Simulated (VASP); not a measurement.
All values below come from PBE GGA, VASP's PBE PAW potentials (set 64) (plane waves; VASP 6.6.1).

VASP ran on this input.

### POSCAR
```
Ga31As31Te
1.0
 11.5222104216   0.0000000000   0.0000000000
  0.0000000000  11.5222104216   0.0000000000
  0.0000000000   0.0000000000  11.5222104216
Ga As Te
31 31 1
Cart
  5.8127119319   0.0480181701   0.0486928082
  8.5868143057   2.8122055425   0.0432315029
  8.5849536335   0.0438455941   2.8136871282
  0.0090831924   0.0120147619   0.0142359986
  2.9316430255   2.9335969746   0.0503228980
  5.6917001439   5.7043793767   0.0436955806
  8.6359236395   8.6455764312  11.5201017592
  2.9341155432   0.0525402045   2.9372781906
  8.7022704871   5.8219911516   2.8175534047
  5.6912829005   0.0483278964   5.7013426820
  8.7029128399   2.8202025718   5.8227771669
  8.6340759725  11.5178570378   8.6466144960
  0.0060479046   5.7528021654  11.5208485516
  2.8941453743   8.6492184303   0.0130410555
  0.0204897820   2.8825260040   2.8846297983
  2.9318460111   5.6998580567   2.8115019998
  5.7660730130   8.6595273692   2.8840989816
  0.0054811109  11.5168652198   5.7560945230
  2.9329920297   2.8075859046   5.6991627432
  5.7003132497   5.8209774091   5.8222121430
  8.6265353379   8.6611049269   5.7449051178
  2.8937098209   0.0107155497   8.6499248985
  5.7664329542   2.8826722508   8.6603041978
  8.6270022455   5.7447337790   8.6610343522
  0.0114023714   8.6504290966   2.8724913317
  0.0211628254   5.7438038249   5.7438059853
  2.8781668603   8.6446574071   5.7557315584
  0.0110848388   2.8703031441   8.6490846321
  2.8783646148   5.7507917932   8.6451348679
  5.7523550045   8.6507853023   8.6505400462
  0.0028193017   8.6425917328   8.6454489000
  7.0873779499   1.5396394900   1.5376479381
 10.0845759866   4.2990380150   1.4201780535
 10.0842586027   1.4195037818   4.3019651715
  1.4572867021   1.4410249445   1.4425336282
  4.4314985732   4.1973205694   1.5405789165
  7.1822631407   7.2025141572   1.4195445162
 10.0803576846  10.0813695041   1.4379258144
  4.4359679499   1.5497253509   4.1901641798
 10.0956248612   7.2139858035   4.3232429713
  7.1823711937   1.4196780587   7.2019674018
 10.0952490643   4.3236118883   7.2131496885
 10.0809525476   1.4363638417  10.0806826548
  1.4427537508   7.1971064554   1.4380264275
  4.3222058652  10.0963003358   1.4425609542
  1.4680522928   4.3146277386   4.3154061653
  4.3033469438   7.2017068201   4.3021791528
  7.1973378894  10.1059405856   4.3169425748
  1.4432161037   1.4370398970   7.1965557030
  4.3021993236   4.2982348594   7.2012708381
  7.2058045870   7.2142864134   7.2142702592
 10.0777663361  10.0786972454   7.1976705172
  4.3224267287   1.4408727845  10.0964763583
  7.1982498758   4.3169693893  10.1049748354
 10.0782858748   7.1958457044  10.0807482530
  1.4424215678  10.0821373523   4.3123662720
  1.4386237781   7.1955397113   7.1968045724
  4.3193486670  10.0820920654   7.1975994528
  1.4411142935   4.3107727595  10.0824060110
  4.3179087387   7.1984733571  10.0802447071
  7.1932887162  10.0815520044  10.0827971636
  1.4444246153  10.0846488692  10.0857850525
  7.0740959465   4.1932553699   4.1906184360
```

**KPOINTS**
```
Automatic mesh
0
G
1 1 1
0 0 0
```

**INCAR**
```
ENCUT=400   # plane-wave cut-off (eV)
SIGMA=0.05
EDIFF=1E-6   # SCF stop (eV)
SYSTEM=Ga31As31Te
ALGO=Fast   # Davidson, then RMM-DIIS
GGA=PE   # PBE
MAGMOM=63*0.0317
ISMEAR=0   # Gaussian
LASPH=.TRUE.   # aspherical one-centre terms
LMAXMIX=4
NELM=100
NELECT=256.0
ISYM=0
LWAVE=.FALSE.
LCHARG=.FALSE.
LORBIT=11   # lm-projected
PREC=Normal
LREAL=Auto   # projection in real space or not
NUPDOWN=2
ISPIN=2   # spin-polarised
LHYPERFINE=.TRUE.
NELMIN=4
```

POTCAR, in this order: Ga As Te (PBE.64 set). Program: vasp_gam. Read from the step before: WAVECAR.

Output

OSZICAR:
```
       N       E                     dE             d eps       ncg     rms          rms(c)
DAV:   1    -0.247649150636E+03   -0.24765E+03   -0.46453E-05   756   0.145E-02    0.837E-03
RMM:   2    -0.247649147173E+03    0.34627E-05   -0.12979E-05   707   0.631E-03    0.335E-03
RMM:   3    -0.247649147162E+03    0.10887E-07   -0.50435E-06   587   0.324E-03    0.273E-03
RMM:   4    -0.247649147134E+03    0.28076E-07   -0.95828E-07   407   0.151E-03
   1 F= -.24764915E+03 E0= -.24763492E+03  d E =-.284534E-01  mag=     2.0000
```

File OUTCAR:
```
------------------------ aborting loop because EDIFF is reached ----------------------------------------
  FORCE on cell =-STRESS in cart. coord.  units (eV):
  Direction    XX          YY          ZZ          XY          YZ          ZX
  --------------------------------------------------------------------------------------
  Total       22.9887493     23.1129248     23.1902479      0.4209086      0.0515860      0.1859712
  in kB       24.0778952     24.2079538     24.2889403      0.4408501      0.0540300      0.1947820
  external PRESSURE =      24.1915965 kB  Pullay stress =       0.0000000 kB
  volume of cell :     1529.70
      direct lattice vectors                 reciprocal lattice vectors
    11.522210422  0.000000000  0.000000000     0.086788903  0.000000000  0.000000000
     0.000000000 11.522210422  0.000000000     0.000000000  0.086788903  0.000000000
     0.000000000  0.000000000 11.522210422     0.000000000  0.000000000  0.086788903
 POSITION                                       TOTAL-FORCE (eV/Angst)
 -----------------------------------------------------------------------------------
      5.81271      0.04802      0.04869         0.003492     -0.001517      0.002868
      8.58681      2.81221      0.04323        -0.001692     -0.002468      0.003776
      8.58495      0.04385      2.81369        -0.001048      0.011168      0.000799
      0.00908      0.01201      0.01424         0.009929     -0.003969     -0.010253
      2.93164      2.93360      0.05032         0.002358      0.004953     -0.002852
      5.69170      5.70438      0.04370         0.000040      0.001027      0.007599
      8.63592      8.64558     11.52010        -0.002127     -0.005074     -0.003571
      2.93412      0.05254      2.93728         0.002933      0.001872      0.000770
      8.70227      5.82199      2.81755         0.007061     -0.007371      0.007091
      5.69128      0.04833      5.70134        -0.006276     -0.000997     -0.005711
      8.70291      2.82020      5.82278        -0.006742      0.001858     -0.015658
      8.63408     11.51786      8.64661         0.000538     -0.001126     -0.006042
      0.00605      5.75280     11.52085        -0.003987     -0.002855     -0.003506
      2.89415      8.64922      0.01304        -0.008974      0.005450     -0.007295
      0.02049      2.88253      2.88463        -0.000633     -0.000712     -0.001444
      2.93185      5.69986      2.81150         0.003443      0.003115      0.002121
      5.76607      8.65953      2.88410         0.000658      0.000536      0.002536
      0.00548     11.51687      5.75609        -0.002421     -0.001247     -0.004095
      2.93299      2.80759      5.69916        -0.013529      0.007365     -0.000484
      5.70031      5.82098      5.82221         0.018974     -0.006019      0.003227
      8.62654      8.66110      5.74491         0.001004      0.003839      0.000759
      2.89371      0.01072      8.64992        -0.010048     -0.003482      0.006196
      5.76643      2.88267      8.66030        -0.002318      0.000909     -0.001297
      8.62700      5.74473      8.66103        -0.000511      0.001817      0.006537
      0.01140      8.65043      2.87249         0.007149      0.002258      0.002783
      0.02116      5.74380      5.74381         0.010327     -0.001574     -0.003698
      2.87817      8.64466      5.75573        -0.003217     -0.003147     -0.005119
      0.01108      2.87030      8.64908         0.005589     -0.001651      0.002222
      2.87836      5.75079      8.64513        -0.004902     -0.002751     -0.005741
      5.75236      8.65079      8.65054        -0.003204      0.006414      0.003345
      0.00282      8.64259      8.64545         0.007016      0.004178      0.006459
      7.08738      1.53964      1.53765        -0.014608      0.002062     -0.002216
     10.08458      4.29904      1.42018        -0.001707      0.006139      0.000564
     10.08426      1.41950      4.30197        -0.002286     -0.002834      0.000615
      1.45729      1.44102      1.44253        -0.003891     -0.003319     -0.006953
      4.43150      4.19732      1.54058         0.004121     -0.003913      0.009839
      7.18226      7.20251      1.41954        -0.004945      0.002917     -0.009227
     10.08036     10.08137      1.43793         0.000221      0.003288     -0.004217
      4.43597      1.54973      4.19016        -0.002368      0.000740      0.009956
     10.09562      7.21399      4.32324         0.004070     -0.003899     -0.001488
      7.18237      1.41968      7.20197         0.001113     -0.004789      0.004915
     10.09525      4.32361      7.21315         0.016441      0.007261      0.007064
     10.08095      1.43636     10.08068         0.000846     -0.003488      0.004164
      1.44275      7.19711      1.43803         0.006069     -0.002970     -0.002072
      4.32221     10.09630      1.44256        -0.000327     -0.001656     -0.002185
      1.46805      4.31463      4.31541         0.001704     -0.004405     -0.003567
      4.30335      7.20171      4.30218        -0.017900      0.004077     -0.014903
      7.19734     10.10594      4.31694        -0.001645     -0.000047     -0.004205
      1.44322      1.43704      7.19656         0.002424     -0.005758      0.003709
      4.30220      4.29823      7.20127        -0.001834      0.003555      0.008206
      7.20580      7.21429      7.21427         0.000507     -0.002817     -0.002028
     10.07777     10.07870      7.19767         0.005122     -0.001964      0.002433
      4.32243      1.44087     10.09648        -0.004152     -0.001664     -0.002135
      7.19825      4.31697     10.10497        -0.002404     -0.004272     -0.000186
     10.07829      7.19585     10.08075         0.006009      0.001002     -0.002529
      1.44242     10.08214      4.31237         0.003981      0.002736      0.000168
      1.43862      7.19554      7.19680         0.000076      0.001345      0.005732
      4.31935     10.08209      7.19760        -0.003274      0.003921      0.001361
      1.44111      4.31077     10.08241         0.002862      0.002688      0.000099
      4.31791      7.19847     10.08024        -0.002910      0.000429      0.003688
      7.19329     10.08155     10.08280        -0.002146     -0.001147      0.000869
      1.44442     10.08465     10.08579        -0.002859     -0.001099     -0.003128
      7.07410      4.19326      4.19062         0.004812     -0.002920      0.015328
 -----------------------------------------------------------------------------------
    total drift:                                0.064763      0.085775      0.100746
  FREE ENERGIE OF THE ION-ELECTRON SYSTEM (eV)
  ---------------------------------------------------
  free  energy   TOTEN  =      -247.6491471340 eV

  energy  without entropy=     -247.6206937207  energy(sigma->0) =     -247.63492043

 total charge

# of ion       s       p       d       tot
------------------------------------------
    1        1.080   1.129   0.123   2.332
    2        1.082   1.124   0.122   2.327
    3        1.082   1.122   0.122   2.326
    4        1.078   1.138   0.125   2.341
    5        1.080   1.128   0.122   2.331
    6        1.082   1.123   0.122   2.327
    7        1.077   1.143   0.125   2.345
    8        1.081   1.127   0.122   2.330
    9        1.079   1.132   0.124   2.335
   10        1.082   1.121   0.122   2.325
   11        1.079   1.132   0.124   2.335
   12        1.077   1.143   0.125   2.345
   13        1.077   1.142   0.125   2.344
   14        1.078   1.138   0.125   2.341
   15        1.082   1.136   0.124   2.343
   16        1.082   1.119   0.121   2.323
   17        1.082   1.136   0.124   2.343
   18        1.077   1.142   0.125   2.344
   19        1.082   1.120   0.121   2.324
   20        1.079   1.132   0.124   2.335
   21        1.079   1.135   0.125   2.339
...
```
(Selected blocks of OUTCAR.)

The cell is charged, with a uniform compensating background.  The supercell is sampled at Γ alone, which is coarse: total energies, pressure and levels can be off, energies of defects by several tenths of an eV.

The cell is a supercell with a defect, built from GaAs (zinc blende): Te_As-vac_Ga, charge -2. NUPDOWN=2 holds it in a triplet. At this charge the defect's acceptor levels can all be filled in pairs, so the expected ground state is a closed-shell singlet, and the results above are those of an excited spin state.
